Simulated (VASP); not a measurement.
**InAs (F-43m) under biaxial strain in the (001) plane**

Strain engineering needs slopes: what does biaxial strain in the (001) plane do to the lattice and the band edges of InAs?

Main program and level: VASP 6.6.1; PBEsol; plane waves and PAW (In_d, As), in the first sound run; inputs show where later runs differ.

## Step 1: The structure

Symmetry: F-43m, No. 216, cubic system. Conventional cell: a = 6.058 Å, b = 6.058 Å, c = 6.058 Å, α = 90.00°, β = 90.00°, γ = 90.00°. Nearest to In lie 4 As at 2.62 Å. Nearest to As lie 4 In at 2.62 Å. Farther neighbours are not listed.

As a file:

```cif
data_structure
_symmetry_space_group_name_H-M 'P 1'
_symmetry_Int_Tables_number 1
_cell_length_a 4.2837
_cell_length_b 4.2837
_cell_length_c 4.2837
_cell_angle_alpha 60.000
_cell_angle_beta 60.000
_cell_angle_gamma 60.000
_cell_volume 55.58
loop_
_atom_site_label
_atom_site_type_symbol
_atom_site_fract_x
_atom_site_fract_y
_atom_site_fract_z
_atom_site_occupancy
In1 In 0.00000 0.00000 0.00000 1
As2 As 0.25000 0.25000 0.25000 1
```

## Step 2: Relax the crystal, PBEsol

The series starts from the cell that this level prefers, so that zero strain is near zero stress.

This step took 2 runs in a row; the last is shown.

Level: PBEsol; plane waves and PAW (In_d, As).

Contents of INCAR:

```
SYSTEM = InAs
PREC = Accurate
ENCUT = 450
EDIFF = 1E-07
NELM = 120
ISMEAR = 0
SIGMA = 0.02
LREAL = .FALSE.
ALGO = Normal
GGA = PS
NBANDS = 15
LORBIT = 11
LWAVE = .FALSE.
LCHARG = .FALSE.
KPAR = 16
IBRION = 2
NSW = 40
ISIF = 3
EDIFFG = -0.005
POTIM = 0.4
```

Contents of POSCAR:

```
InAs
1.0
    0.0000000000      3.0457286029      3.0457286029
    3.0457286029      0.0000000000      3.0457286029
    3.0457286029      3.0457286029      0.0000000000
In As
1 1
Direct
    0.0000000000      0.0000000000      0.0000000000
    0.2500000000      0.2500000000      0.2500000000
```

Contents of KPOINTS:

```
Automatic mesh
0
Gamma
9 9 9
0 0 0
```

The projector-augmented-wave data sets are In_d and As (PBE family, release 64).

The run is started by

```console
$ mpirun -np 16 vasp_std
```

The log of the run:

```text
[banner, memory and clock lines left out]
running   16 mpi-ranks, on    1 nodes
[...]
|                                                                             |
|           W    W    AA    RRRRR   N    N  II  N    N   GGGG   !!!           |
|           W    W   A  A   R    R  NN   N  II  NN   N  G    G  !!!           |
|           W    W  A    A  R    R  N N  N  II  N N  N  G       !!!           |
|           W WW W  AAAAAA  RRRRR   N  N N  II  N  N N  G  GGG   !            |
|           WW  WW  A    A  R   R   N   NN  II  N   NN  G    G                |
|           W    W  A    A  R    R  N    N  II  N    N   GGGG   !!!           |
|                                                                             |
|     For optimal performance we recommend to set                             |
|       NCORE = 2 up to number-of-cores-per-socket                            |
|     NCORE specifies how many cores store one orbital (NPAR=cpu/NCORE).      |
|     This setting can greatly improve the performance of VASP for DFT.       |
[...]
|     You enforced a specific xc type in the INCAR file but a different       |
|     [... a line on the potential file left out ...]
|     I HOPE YOU KNOW WHAT YOU ARE DOING!                                     |
|                                                                             |

 LDA part: xc-table for (Slater+PW92), standard interpolation
 POSCAR, INCAR and KPOINTS ok, starting setup
[...]
entering main loop
       N       E                     dE             d eps       ncg     rms          rms(c)
DAV:   1     0.105995730556E+03    0.10600E+03   -0.77522E+03  1050   0.116E+03
DAV:   2    -0.172913012346E+01   -0.10772E+03   -0.10374E+03  1127   0.283E+02
DAV:   3    -0.860204220020E+01   -0.68729E+01   -0.68405E+01  1372   0.745E+01
DAV:   4    -0.877295728332E+01   -0.17092E+00   -0.17088E+00  1349   0.133E+01
[...]
DAV:  12    -0.848782996822E+01   -0.55306E-07   -0.56612E-06  1183   0.243E-02    0.849E-03
DAV:  13    -0.848783007693E+01   -0.10871E-06   -0.11674E-06  1414   0.599E-03    0.400E-03
DAV:  14    -0.848783002390E+01    0.53026E-07   -0.64814E-08   960   0.255E-03
   1 F= -.84878300E+01 E0= -.84878089E+01  d E =-.848783E+01
[...]
reached required accuracy - stopping structural energy minimisation
```

It took 6.2 s on 16 MPI ranks of Intel Xeon Platinum 8259CL at 2.50GHz (Skylake/Cascade Lake), shared host; peak memory 3 GiB.

The logs omit lines about the potential files and the build; timing stands in the text.

OUTCAR, selected parts (step 2):

```text
  Total        0.0020524      0.0020524      0.0020524      0.0000000      0.0000000     -0.0000000
  in kB        0.0581939      0.0581939      0.0581939      0.0000000      0.0000000     -0.0000000
  external PRESSURE =       0.0581939 kB  Pullay stress =       0.0000000 kB

 POSITION                                       TOTAL-FORCE (eV/Angst)
 -----------------------------------------------------------------------------------
      0.00000      0.00000      0.00000        -0.000000     -0.000000     -0.000000
      1.52286      1.52286      1.52286         0.000000      0.000000      0.000000
 -----------------------------------------------------------------------------------
    total drift:                                0.000000      0.000000      0.000000

  FREE ENERGIE OF THE ION-ELECTRON SYSTEM (eV)
  ---------------------------------------------------
  free  energy   TOTEN  =        -8.4878300239 eV

  energy  without entropy=       -8.4877877023  energy(sigma->0) =       -8.48780886

 reached required accuracy - stopping structural energy minimisation

[... 3 further parts left out ...]
[key lines of the parts left out:]
E-fermi :   4.1605
```

This run gave:

* energy(sigma→0) of the program: -8.4878 eV
* stress, compression positive: xx, yy, zz 0.01, 0.01, 0.01 GPa
* volume: 56.507 Å³
* ionic steps: 1

## Step 3: Strain along the normal, PBEsol

One member in full: the plane is strained by 2 %, and the strain along the normal is moved by secant steps until the normal stress is under 0.012 GPa or five steps are spent; the atoms relax at each step.

This step took 3 runs, each at a new trial strain with the atoms of the one before; the last is shown.

Level: PBEsol; plane waves and PAW (In_d, As); cell typed or built by script.

INCAR, as its differences from that of step 2:

```diff
@@ -14,7 +14,7 @@
 LCHARG = .FALSE.
-KPAR = 16
-IBRION = 2
-NSW = 40
-ISIF = 3
-EDIFFG = -0.005
-POTIM = 0.4
+KPAR = 4
+IBRION = 1
+NSW = 25
+ISIF = 2
+EDIFFG = -0.004
+POTIM = 0.3
```

Contents of POSCAR:

```
InAs
1.0
    0.0000000000      3.1066431750      2.9756158650
    3.1066431750      0.0000000000      2.9756158650
    3.1066431750      3.1066431750      0.0000000000
In As
1 1
Direct
    0.0000000000      0.0000000000      0.0000000000
    0.2500000000      0.2500000000      0.2500000000
```

KPOINTS is that of step 2.

The run is started by

```console
$ mpirun -np 4 vasp_std
```

The log of the run:

```text
[banner, memory and clock lines left out]
running    4 mpi-ranks, on    1 nodes
[...]
[... a notice as in an earlier step ...]

 LDA part: xc-table for (Slater+PW92), standard interpolation
 POSCAR, INCAR and KPOINTS ok, starting setup
[...]
entering main loop
       N       E                     dE             d eps       ncg     rms          rms(c)
DAV:   1     0.106156846791E+03    0.10616E+03   -0.77655E+03  2271   0.115E+03
DAV:   2    -0.160913073996E+01   -0.10777E+03   -0.10355E+03  2446   0.283E+02
DAV:   3    -0.858274801262E+01   -0.69736E+01   -0.69398E+01  2880   0.750E+01
DAV:   4    -0.875639595329E+01   -0.17365E+00   -0.17358E+00  2750   0.136E+01
[...]
DAV:  12    -0.847828421458E+01   -0.32965E-06   -0.52492E-06  2514   0.225E-02    0.887E-03
DAV:  13    -0.847828432602E+01   -0.11143E-06   -0.10868E-06  3090   0.604E-03    0.421E-03
DAV:  14    -0.847828430439E+01    0.21624E-07   -0.59055E-08  2008   0.244E-03
   1 F= -.84782843E+01 E0= -.84782843E+01  d E =-.847828E+01
 BRION: g(F)=  0.178E-46 g(S)=  0.000E+00
 reached required accuracy - stopping structural energy minimisation
```

The job ended after 18 s (4 MPI ranks; peak memory 0.77 GiB; 53 s of CPU time).

From OUTCAR (step 3):

```text
  Total       -0.4853212     -0.4853212      0.0004040      0.0000000     -0.0000000     -0.0000000
  in kB      -13.5378682    -13.5378682      0.0112686      0.0000000     -0.0000000     -0.0000000
  external PRESSURE =      -9.0214893 kB  Pullay stress =       0.0000000 kB

 POSITION                                       TOTAL-FORCE (eV/Angst)
 -----------------------------------------------------------------------------------
      0.00000      0.00000      0.00000        -0.000000     -0.000000     -0.000000
      1.55332      1.55332      1.48781         0.000000      0.000000      0.000000
 -----------------------------------------------------------------------------------
    total drift:                                0.000000      0.000000      0.000000

  FREE ENERGIE OF THE ION-ELECTRON SYSTEM (eV)
  ---------------------------------------------------
  free  energy   TOTEN  =        -8.4782843044 eV

  energy  without entropy=       -8.4782843044  energy(sigma->0) =       -8.47828430

[... 1 part as in an earlier step ...]

[... 3 further parts left out ...]
[key lines of the parts left out:]
E-fermi :   4.0341
```

This run gave:

```
energy(sigma→0) of the program : -8.4783 eV
stress, compression positive   : xx, yy, zz -1.35, -1.35, 0.00 GPa
ionic steps                    : 1
```

## Step 4: Band edges, HSE06

Short lines in KPOINTS_OPT sample the zone centre along and across the axis, for masses, and the other valleys.

Level: HSE06; plane waves and PAW (In_d, As); cell typed or built by script.

Contents of INCAR:

```
SYSTEM = InAs
PREC = Accurate
ENCUT = 450
EDIFF = 1E-06
NELM = 100
ISMEAR = 0
SIGMA = 0.02
LREAL = .FALSE.
ALGO = Normal
LHFCALC = .TRUE.
AEXX = 0.25
GGA = PE
HFSCREEN = 0.2
LASPH = .TRUE.
NBANDS = 14
PRECFOCK = Fast
LWAVE = .FALSE.
LCHARG = .FALSE.
KPAR = 4
```

POSCAR is that of step 3.

Contents of KPOINTS:

```
Automatic mesh
0
Gamma
4 4 4
0 0 0
```

Contents of KPOINTS_OPT:

```
Line mode
6
Line-mode
Reciprocal
  0.00000000   0.00000000   0.00000000
  0.02367920   0.02367920   0.00000000

  0.00000000   0.00000000   0.00000000
 -0.00000000  -0.02472188  -0.02472188

  0.31000000   0.31000000   0.00000000
  0.50000000   0.50000000   0.00000000

  0.00000000   0.31000000   0.31000000
  0.00000000   0.50000000   0.50000000

  0.45000000   0.45000000   0.45000000
  0.50000000   0.50000000   0.50000000

  0.45000000   0.00000000   0.00000000
  0.50000000   0.00000000   0.00000000

  0.42500000   0.42500000   0.00000000
  0.42500000   0.44972188   0.02472188

  0.50000000   0.50000000   0.50000000
  0.48251899   0.51748101   0.50000000
```

The run is started by

```console
$ mpirun -np 4 vasp_std
```

The log of the run:

```text
[banner, memory and clock lines left out]
running    4 mpi-ranks, on    1 nodes
[...]
LDA part: xc-table for (Slater+PW92), standard interpolation
 found WAVECAR, reading the header
 POSCAR, INCAR and KPOINTS ok, starting setup
[...]
reading WAVECAR
 the WAVECAR file was read successfully
 initial charge from wavefunction
 entering main loop
       N       E                     dE             d eps       ncg     rms          rms(c)
DAV:   1    -0.912094516463E+01   -0.91209E+01   -0.67412E-01   442   0.124E+01    0.338E+00
DAV:   2    -0.913345466283E+01   -0.12509E-01   -0.54380E-02   474   0.209E+00    0.387E+00
DAV:   3    -0.913130893199E+01    0.21457E-02   -0.33112E-03   520   0.806E-01    0.267E+00
DAV:   4    -0.913055481034E+01    0.75412E-03   -0.85030E-04   466   0.349E-01    0.168E+00
DAV:   5    -0.913040491999E+01    0.14989E-03   -0.24608E-04   432   0.168E-01    0.104E+00
DAV:   6    -0.913036548921E+01    0.39431E-04   -0.38476E-05   436   0.780E-02    0.638E-01
DAV:   7    -0.913035341204E+01    0.12077E-04   -0.84865E-06   406   0.369E-02    0.383E-01
DAV:   8    -0.913035057841E+01    0.28336E-05   -0.35728E-06   388   0.186E-02    0.230E-01
DAV:   9    -0.913035084969E+01   -0.27129E-06   -0.13271E-06   348   0.970E-03
   1 F= -.91303508E+01 E0= -.91303508E+01  d E =-.510035E-16
 Start KPOINTS_OPT (optional k-point list driver)
k-point batch [1-13\48]
       N       E                     dE             ncg
DAV:   1     0.402073407486E+03   -0.43491E+03      364
DAV:   2    -0.141401368224E+04   -0.18161E+04      370
DAV:   3    -0.155505685205E+04   -0.14104E+03      454
DAV:   4    -0.156323900596E+04   -0.81822E+01      436
DAV:   5    -0.156341499119E+04   -0.17599E+00      506
DAV:   6    -0.156341863878E+04   -0.36476E-02      482
DAV:   7    -0.156341869596E+04   -0.57176E-04      506
DAV:   8    -0.156341869663E+04   -0.66859E-06      340
[...]
k-point batch [40-48\48]
       N       E                     dE             ncg
DAV:   1     0.219469236888E+04   -0.44990E+04      264
DAV:   2     0.993072846913E+03   -0.12016E+04      264
DAV:   3     0.900664775566E+03   -0.92408E+02      336
DAV:   4     0.897566220990E+03   -0.30986E+01      316
DAV:   5     0.897479986188E+03   -0.86235E-01      338
DAV:   6     0.897473914655E+03   -0.60715E-02      376
DAV:   7     0.897473835584E+03   -0.79070E-04      314
DAV:   8     0.897473834152E+03   -0.14320E-05      258
DAV:   9     0.897473833996E+03   -0.15677E-06      246
```

It took 5.6 min on 4 MPI ranks; peak memory 1.1 GiB.

From OUTCAR (step 4):

```text
  LATTYP: Found a body centered tetragonal cell.
 ALAT       =     4.3934569115
 C/A-ratio  =     1.3545669958

 Subroutine GETGRP returns: Found  8 space group operations
 (whereof  8 operations were pure point group operations)

The static configuration has the point symmetry D_2d.

 Found     13 irreducible k-points:

   k-points           NKPTS =     13   k-points in BZ     NKDIM =     64   number of bands    NBANDS=     14

   dimension x,y,z NGX =    30 NGY =   30 NGZ =   30
   dimension x,y,z NGXF=    60 NGYF=   60 NGZF=   60

   ENCUT  =  450.0 eV  33.07 Ry    5.75 a.u.   7.44  7.44  7.60*2*pi/ulx,y,z

   NELECT =      18.0000    total number of electrons

  exchange ACFDT corr.  =         0.00000000  see jH, gK, PRB 81, 115126

 E-fermi :   3.9821

 k-point     1 :       0.0000    0.0000    0.0000
  band No.  band energies     occupation
    ...
      5     -12.2491      2.00000
      6      -9.0248      2.00000
      7       3.6632      2.00000
      8       3.6632      2.00000
      9       3.8645      2.00000
     10       4.0895      0.00000
     11       8.3465      0.00000
     12       8.4373      0.00000
     13       8.4373      0.00000
     14      12.0658      0.00000

 k-point     2 :       0.2500    0.0000    0.0000
  band No.  band energies     occupation
    ...
      5     -12.2466      2.00000
      6      -8.4113      2.00000
      7      -0.0933      2.00000
      8       3.0466      2.00000
      9       3.2651      2.00000
     10       5.6017      0.00000
     11       9.0817      0.00000
     12       9.1184      0.00000
     13       9.7085      0.00000
     14      12.8045      0.00000

 POSITION                                       TOTAL-FORCE (eV/Angst)
 -----------------------------------------------------------------------------------
      0.00000      0.00000      0.00000         0.000000      0.000000      0.000000
      1.55332      1.55332      1.48781        -0.000000     -0.000000     -0.000000
 -----------------------------------------------------------------------------------
    total drift:                               -0.000001     -0.000001      0.000008

  FREE ENERGIE OF THE ION-ELECTRON SYSTEM (eV)
  ---------------------------------------------------
  free  energy   TOTEN  =        -9.1303508497 eV

  energy  without entropy=       -9.1303508497  energy(sigma->0) =       -9.13035085

[... 1 part as in an earlier step ...]

[... 7 further parts left out ...]
```

Numbers from this step:

```
energy(sigma→0) of the program : -9.1304 eV
```

## Step 5: Band edges, PBEsol

Short lines in KPOINTS_OPT sample the zone centre along and across the axis, for masses, and the other valleys.

Level: PBEsol; plane waves and PAW (In_d, As); cell typed or built by script.

Contents of INCAR:

```
SYSTEM = InAs
PREC = Accurate
ENCUT = 450
EDIFF = 1E-06
NELM = 100
ISMEAR = 0
SIGMA = 0.02
LREAL = .FALSE.
ALGO = Normal
GGA = PS
NBANDS = 14
LWAVE = .FALSE.
LCHARG = .FALSE.
KPAR = 4
```

POSCAR is that of step 4.

Contents of KPOINTS:

```
Automatic mesh
0
Gamma
7 7 7
0 0 0
```

KPOINTS_OPT is that of step 4.

The run is started by

```console
$ mpirun -np 4 vasp_std
```

The log of the run:

```text
[... set-up lines as in an earlier step ...]
 entering main loop
       N       E                     dE             d eps       ncg     rms          rms(c)
DAV:   1     0.108737550833E+03    0.10874E+03   -0.77809E+03  1120   0.124E+03
DAV:   2    -0.690541624823E+00   -0.10943E+03   -0.10577E+03  1180   0.300E+02
DAV:   3    -0.855049284376E+01   -0.78600E+01   -0.78138E+01  1480   0.843E+01
DAV:   4    -0.875025568956E+01   -0.19976E+00   -0.19968E+00  1286   0.153E+01
[...]
DAV:  10    -0.847202440792E+01   -0.63498E-04   -0.11907E-04  1696   0.154E-01    0.621E-02
DAV:  11    -0.847204375048E+01   -0.19343E-04   -0.59809E-05  1198   0.111E-01    0.484E-02
DAV:  12    -0.847204399141E+01   -0.24092E-06   -0.61277E-06  1158   0.272E-02
   1 F= -.84720440E+01 E0= -.84720440E+01  d E =-.431582E-13
 Start KPOINTS_OPT (optional k-point list driver)
k-point batch [1-40\48]
       N       E                     dE             ncg
DAV:   1     0.559528104996E+03   -0.13379E+05     1126
DAV:   2    -0.383725528190E+04   -0.43968E+04     1162
DAV:   3    -0.414667656651E+04   -0.30942E+03     1534
DAV:   4    -0.415448574673E+04   -0.78092E+01     1298
DAV:   5    -0.415481746678E+04   -0.33172E+00     1672
DAV:   6    -0.415482526470E+04   -0.77979E-02     1382
DAV:   7    -0.415482549361E+04   -0.22890E-03     1708
DAV:   8    -0.415482549569E+04   -0.20824E-05      910
DAV:   9    -0.415482549596E+04   -0.27223E-06      788
k-point batch [41-48\48]
       N       E                     dE             ncg
DAV:   1     0.135901031004E+05   -0.41226E+04      224
DAV:   2     0.127754072274E+05   -0.81470E+03      230
DAV:   3     0.127161579391E+05   -0.59249E+02      308
DAV:   4     0.127147531438E+05   -0.14048E+01      258
DAV:   5     0.127146964836E+05   -0.56660E-01      346
DAV:   6     0.127146942019E+05   -0.22817E-02      294
DAV:   7     0.127146941653E+05   -0.36602E-04      346
DAV:   8     0.127146941650E+05   -0.29035E-06      184
```

Run time: 10 s. Hardware: 4 MPI ranks; peak memory 0.74 GiB.

OUTCAR, selected parts (step 5):

```text
  Total       -0.4765450     -0.4765450      0.0003130      0.0000000     -0.0000000      0.0000000
  in kB      -13.2930583    -13.2930583      0.0087315      0.0000000     -0.0000000      0.0000000
  external PRESSURE =      -8.8591283 kB  Pullay stress =       0.0000000 kB

 POSITION                                       TOTAL-FORCE (eV/Angst)
 -----------------------------------------------------------------------------------
      0.00000      0.00000      0.00000        -0.000000     -0.000000      0.000000
      1.55332      1.55332      1.48781         0.000000      0.000000      0.000000
 -----------------------------------------------------------------------------------
    total drift:                                0.000000      0.000000      0.000000

  FREE ENERGIE OF THE ION-ELECTRON SYSTEM (eV)
  ---------------------------------------------------
  free  energy   TOTEN  =        -8.4720439914 eV

  energy  without entropy=       -8.4720439914  energy(sigma->0) =       -8.47204399

[... 1 part as in an earlier step ...]

[... 2 further parts left out ...]
[key lines of the parts left out:]
E-fermi :   4.0260
```

This run gave:

* energy(sigma→0) of the program: -8.4720 eV
* stress, compression positive: xx, yy, zz -1.33, -1.33, 0.00 GPa

The run ends at a pressure of -0.89 GPa.

(Part 1 of 2 ends here.)

[Lines on the potential files, build, host, timing and source positions are cut from VASP's logs without a mark.]

[Logs are printed without paths, hosts, clocks, repeated set-up lines and the standing remarks that a program may print on its own settings, such as how far it seeks lower states.]

[Hosts, paths, dates, database ids (printed as entryN), source tags and the programs' standing remarks are cut or masked in the printed files.]

[In band tables of VASP the shares of atoms and orbitals are scaled to a sum of 1 inside the atoms' spheres.]
